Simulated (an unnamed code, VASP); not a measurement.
## Cross-check of HfS2 between VASP and the unnamed code

Aim: how closely do two programs agree when they are given the same cell, functional and k mesh? Of the first pair: The structure shown is the start of the unnamed-code relaxation below; VASP solves that cell, so the two are compared at the walk's first step.

Calculated with the unnamed code; plane waves, with VASP 6.6.1 beside it; PBE with D3(BJ).

## Step 1: The starting structure

Symmetry: P-3m1, No. 164, trigonal system. The conventional cell has a = 3.630 Å, b = 3.630 Å, c = 5.850 Å, α = 90.00°, β = 90.00°, γ = 120.00°. Nearest to S lie 3 Hf at 2.55 Å. Hf has 6 S at 2.55 Å nearest. Farther neighbours and most contacts between anions are not listed.

## Step 2: unnamed code: relaxation, PBE with D3(BJ)

The unnamed code runs on its default PAW (the set named soft_2) files.

The two programs are compared at the cell with which this relaxation starts, whose forces are those of its first step.

The input, input.yaml:

```yaml
crystal:
  lattice:
    - [3.63, 0.0, 0.0]
    - [-1.815, 3.1436722157, 0.0]
    - [0.0, 0.0, 5.85]
  atoms:
    - { symbol: S, position: [0.3333333333, 0.6666666667, 0.0] }
    - { symbol: Hf, position: [0.0, 0.0, 0.2478632479] }
    - { symbol: S, position: [0.6666666667, 0.3333333333, 0.4957264957] }
kpoints:
  mp_grid: { grid: [8, 8, 4] }
scf:
  occupations: { method: fixed }
  max_iter: 120
hamiltonian:
  xc: pbe
  dispersion: d3bj
output: {}
relax:
  f_tol: 0.01
  max_steps: 40
  cell: { fix: [a, b, angles] }
```

Command:

```bash
dft run input.yaml --threads 4 --pin off --max-ram 10240MiB --backend cpu --events-out ev --progress --plain --runs-dir out
```

Numbers of over 12 decimals in the logs are rounded to 6 here.

What it wrote:

```text
Engine: dft, aarch64-unknown-linux-gnu
Pseudopotentials: kind: paw
Pseudopotential: S, paw, valence charge 6, recommended cutoff 420 eV (normal), S.paw
Pseudopotential: Hf, paw, valence charge 26, recommended cutoff 420 eV (normal), Hf.paw
Functional definition: PBE
  parameter kappa = 0.804
  parameter beta = 0.066725
  exchange = pbe_x(kappa = kappa, mu = beta*pi^2/3)
  correlation = pbe_c(beta = beta)
Crystal: 3 atoms, lattice volume = 66.757 Å³
Basis set: ecut = 420 eV, 1303 PW (Γ), exchange–correlation on 50×50×80 points (8 copies of the dense FFT grid, shifted against one another)
Bands: 23, of which v1, the nominal top of the filled ones, is band 19 counted from 1 (18 counted from 0)
Symmetry: 12 space group operations
Space group: P-3m1 (ITA 164), of the structure as read, at distance tolerance 4.1e-5 Å
k-points: 35 of 256
Non-local potential: S, projectors of the file, l = 0: 2, l = 1: 2, l = 2: 2
Non-local potential: Hf, projectors of the file, l = 0: 3, l = 1: 2, l = 2: 2, l = 3: 3
PAW form: soft (Blöchl's): semilocal exchange-correlation on the pseudo side does not see the compensation charge
PAW one-centre angular grid: S, 110 points (default); XC on 64 Gauss nodes
PAW one-centre angular grid: Hf, 590 points (default); XC on 64 Gauss nodes
Initial density: superposition of atomic densities (neutral atoms: chi_scale 0, normalization atom), corrected by the library's trained network
Initial wavefunctions: pseudopotential atomic-orbital guess
Functional: x = pbe(κ = 0.804, μ = 0.219515), c = pbe(β = 0.066725)
SCF iter   1: F=—  HF=-17531.157170 eV  |F-HF|=—  |Δ(HF+E_count)|=         —  Δρ=1.40e-3  dr2=6.18e-4  ethr=1.77e-3  ⟨swp⟩=5.0  Hψ=3028  notcnv=0  defer=68
preconditioner: auto → Resta (q_TF=auto, 2.484 Å⁻¹)  ε∞=5.5  [insulator: Δε(μ)=0.974 eV  Ē_g=11.729 eV  n_scr=22 (ndim 8)  ℏωp=24.9 eV  f_vac=0.062  ε∞_Penn≈5.5]
SCF iter   2: F=—  HF=-17531.156797 eV  |F-HF|=—  |Δ(HF+E_count)|=   3.73e-4  Δρ=8.36e-4  dr2=2.41e-4  ethr=1.63e-6  ⟨swp⟩=2.8  Hψ=1854  notcnv=0  defer=70
SCF iter   3: F=—  HF=-17531.157123 eV  |F-HF|=—  |Δ(HF+E_count)|=   3.25e-4  Δρ=1.62e-4  dr2=4.72e-5  ethr=6.34e-7  ⟨swp⟩=2.0  Hψ=1371  notcnv=0  defer=70
SCF iter   4: F=—  HF=-17531.157182 eV  |F-HF|=—  |Δ(HF+E_count)|=   5.95e-5  Δρ=9.23e-5  dr2=1.60e-5  ethr=1.24e-7  ⟨swp⟩=2.8  Hψ=1637  notcnv=0
SCF iter   5: F=—  HF=-17531.157187 eV  |F-HF|=—  |Δ(HF+E_count)|=   4.46e-6  Δρ=6.76e-5  dr2=4.99e-6  ethr=4.20e-8  ⟨swp⟩=2.0  Hψ=1309  notcnv=0
SCF iter   6: F=—  HF=-17531.157186 eV  |F-HF|=—  |Δ(HF+E_count)|=   4.55e-7  Δρ=1.77e-5  dr2=2.75e-7  ethr=1.31e-8  ⟨swp⟩=2.0  Hψ=1315  notcnv=0
SCF iter   7: F=-17531.157187 eV  HF=-17531.157187 eV  |F-HF|=2.73e-8  |Δ(HF+E_count)|=   5.48e-7  Δρ=5.72e-6  dr2=3.01e-8  ethr=2.63e-10  ⟨swp⟩=4.9  Hψ=2940  notcnv=0
SCF 1 converged in 7 iterations: F = -17531.157187 eV  dr2 = 3.01e-8
  greatest PAW one-centre occupation: 0.999 electrons in one spin orbital (limit 2), on the Hf atom at site 1 (counted from 0), in its partial waves of l = 0
relax step   1: F+E_penalty+E_count = -17531.15718665 eV  Δ(F+E_penalty+E_count) = +0.000e0 eV  max|allowed force component| = 2.122e-2 eV/Å  Δτ_max = 0.0000 Å  P = -1.071 GPa  Ω = 66.757 Å³  fix = [a, b, alpha, beta, gamma]  reactions: a -1.235, b -1.235 GPa  (7 SCF iters, dr2 threshold 1.00e-7 eV, accepted)
[...]
relax step   2: F+E_penalty+E_count = -17531.15955903 eV  Δ(F+E_penalty+E_count) = -2.372e-3 eV  max|allowed force component| = 3.349e-4 eV/Å  Δτ_max = 0.0173 Å  P = -0.737 GPa  Ω = 65.769 Å³  energy of the carried Pulay correction = +1.419e-4 eV  fix = [a, b, alpha, beta, gamma]  reactions: a -1.069, b -1.069 GPa  (6 SCF iters, dr2 threshold 3.00e-7 eV, accepted)
[...]
relax step   3: F+E_penalty+E_count = -17531.15960476 eV  Δ(F+E_penalty+E_count) = -4.573e-5 eV  max|allowed force component| = 4.680e-3 eV/Å  Δτ_max = 0.0031 Å  P = -0.720 GPa  Ω = 65.629 Å³  energy of the carried Pulay correction = +1.622e-4 eV  fix = [a, b, alpha, beta, gamma]  reactions: a -1.073, b -1.073 GPa  (6 SCF iters, dr2 threshold 1.29e-8 eV, accepted)
[...]
relax step   4: F+E_penalty+E_count = -17531.15944889 eV  Δ(F+E_penalty+E_count) = +1.559e-4 eV  max|allowed force component| = 4.621e-3 eV/Å  Δτ_max = 0.0000 Å  P = -0.721 GPa  Ω = 65.629 Å³  fix = [a, b, alpha, beta, gamma]  reactions: a -1.073, b -1.073 GPa  stress off target by 1.61e-2 GPa on what of the cell is left free  SCF on the basis re-selected at this cell (its energy is not comparable with the rows above)  (6 SCF iters)
basis re-selected at this cell: Δ(F+E_penalty+E_count) = +1.559e-4 eV, ΔP = -0.000 GPa vs the last step (what re-selecting the basis moved, of the pressure what is left beyond the Pulay correction that the steps carried, after the strain that the cell walked since its last selection, with what the two solves' SCF thresholds leave and, on support functions, any second-order correction that the steps lacked; it is no m [...]
SCF converged after 6 iterations
Free energy (F): -17531.159449 eV
Harris-Foulkes:  -17531.159449 eV  (|F-HF|=1.09e-11)
Internal energy: -17531.159449 eV  (E = F + TS)
E sigma→0 (E₀):  -17531.159449 eV
Fermi energy:    9.541201 eV
--- Per-component energies (eV) ---
  E_band       = -196.795871
  E_kinetic    = 634.563026
  E_local      = -8015.512622  (includes V_loc(G=0)·N_el)
  E_nonlocal   = -1186.850536
  E_hartree    = 3698.379280
  E_xc         = -494.210234
  E_vxc        = -440.955386  (∫ρ·V_xc dr)
  E_paw        = -8127.396473  (= ΣΔE_a)
  E_vpaw       = 1415.201108  (= ΣTr[D̂ρ^β])
  E_aug_tail   = 0.000002  (compensation charges beyond the density's cutoff)
  E_ewald      = -4039.120587
  E_disp       = -1.011304  (pairwise vdW)
  E_smearing   = -0.000000  (= −TS)
  E_closure    = 0.000000  (closes the sum)
  Σ components = -17531.159449   (vs F -17531.159449, Δ=0.00e0)
--- Forces (eV/Å), atoms counted from 1 ---
  atom   1  S      0.00000000     0.00000000     0.00462138
  atom   2  Hf    -0.00000000     0.00000000     0.00000000
  atom   3  S      0.00000000    -0.00000000    -0.00462138
  max |Σ_I F_I| component: 1.73e-18 eV/Å
--- Stress (GPa, compression-positive) ---
       -1.073307      -0.000000      -0.000000
        0.000000      -1.073307       0.000000
       -0.000000       0.000000      -0.016131
  P = ⅓ Tr σ = -0.7209 GPa (-7.209 kbar)
--- Relaxed structure (3 steps of the walk, 3 accepted, 1 SCFs on fresh bases) ---
  F+E_penalty+E_count = -17531.15944889 eV   max|allowed force component| = 4.621e-3 eV/Å   (the final SCF, on the basis selected at the relaxed cell)
  cell:  # Å, volume = 65.6289 Å³
    - [3.630000, 0, 0]
    - [-1.815000, 3.143672, 0]
    - [0, 0, 5.751103]
  atoms:
    - { symbol: S, position: [0.333333, 0.666667, -0.00348535] }
    - { symbol: Hf, position: [0, 0, 0.247863] }
    - { symbol: S, position: [0.666667, 0.333333, 0.499212] }
```

Run time: 3 s. Hardware: 4 threads of Arm Neoverse V2, shared host; peak memory 0.39 GiB.

In the SCF lines HF is the Harris–Foulkes energy and dr2 the Hartree energy of the density residual, in eV; the loop may stop once dr2 is under the threshold and the program's other checks hold. Hψ counts applications of the Hamiltonian.

## Step 3: VASP: single point, PBE with D3(BJ), start cell, pair 1

The same cell, functional and mesh now go to VASP, with its own data sets.

Lines of VASP's logs that name or quote its potential files are left out.

The input, INCAR:

```
SYSTEM = HfS2
PREC = Accurate
ENCUT = 400
EDIFF = 1E-06
NELM = 120
ISMEAR = 0
SIGMA = 0.01
LREAL = .FALSE.
ALGO = Normal
GGA = PE
IVDW = 12
NBANDS = 17
LASPH = .TRUE.
LORBIT = 11
LWAVE = .FALSE.
LCHARG = .FALSE.
ISIF = 2
GGA_COMPAT = .FALSE.
EFERMI = MIDGAP
```

The input, POSCAR:

```
HfS2
1.0
    3.6300000000      0.0000000000      0.0000000000
   -1.8150000000      3.1436720000      0.0000000000
    0.0000000000      0.0000000000      5.8500000000
S Hf
2 1
Direct
    0.3333332803      0.6666665606      0.0000000000
    0.6666667197      0.3333334394      0.4957264957
    0.0000000000      0.0000000000      0.2478632479
```

The input, KPOINTS:

```
Automatic mesh
0
Gamma
8 8 4
0 0 0
```

PAW data sets: S and Hf_pv (PBE family, release 64).

Command:

```bash
mpirun -np 1 vasp_std
```

What it wrote:

```text
[banner, memory and clock lines left out]
running    1 mpi-ranks, on    1 nodes
 distrk:  each k-point on    1 cores,    1 groups
 distr:  one band on    1 cores,    1 groups

 POSCAR found type information on POSCAR S Hf
 POSCAR found :  2 types and       3 ions
 LDA part: xc-table for (Slater+PW92), standard interpolation
 POSCAR, INCAR and KPOINTS ok, starting setup
 FFT: planning ... GRIDC
 FFT: planning ... GRID_SOFT
 FFT: planning ... GRID
 WAVECAR not read
 entering main loop
       N       E                     dE             d eps       ncg     rms          rms(c)
DAV:   1     0.819980035287E+02    0.81998E+02   -0.98111E+03  1190   0.946E+02
DAV:   2    -0.201647888110E+02   -0.10216E+03   -0.10004E+03  1533   0.220E+02
DAV:   3    -0.246519206274E+02   -0.44871E+01   -0.44755E+01  1624   0.425E+01
DAV:   4    -0.247037792470E+02   -0.51859E-01   -0.51837E-01  1626   0.533E+00
DAV:   5    -0.247048912157E+02   -0.11120E-02   -0.11118E-02  1712   0.708E-01    0.488E+01
DAV:   6    -0.229824938648E+02    0.17224E+01   -0.48274E+00  1363   0.106E+01    0.365E+01
DAV:   7    -0.229406527643E+02    0.41841E-01   -0.16155E+00  1617   0.739E+00    0.371E+00
DAV:   8    -0.228885363557E+02    0.52116E-01   -0.24394E-01  1435   0.283E+00    0.173E+00
DAV:   9    -0.228850610555E+02    0.34753E-02   -0.27199E-02  1582   0.983E-01    0.697E-01
DAV:  10    -0.228852026177E+02   -0.14156E-03   -0.31508E-03  1566   0.299E-01    0.328E-01
DAV:  11    -0.228852654695E+02   -0.62852E-04   -0.12120E-04  1507   0.780E-02    0.192E-01
DAV:  12    -0.228852601767E+02    0.52929E-05   -0.31138E-05  1499   0.301E-02    0.253E-02
DAV:  13    -0.228852623983E+02   -0.22216E-05   -0.56869E-06  1527   0.138E-02    0.710E-03
DAV:  14    -0.228852625335E+02   -0.13514E-06   -0.53529E-07  1043   0.450E-03
   1 F= -.23876710E+02 E0= -.23876710E+02  d E =0.000000E+00
```

(Part 1 of 2 ends here.)

[Lines on the potential files, build, host, timing and source positions are cut from VASP's logs without a mark.]

[Logs are printed without paths, hosts, clocks, repeated set-up lines and the standing remarks that a program may print on its own settings, such as how far it seeks lower states.]

[Hosts, paths, dates, database ids (printed as entryN), source tags and the programs' standing remarks are cut or masked in the printed files.]

[VASP runs that did not converge can be left out without a line of their own.]
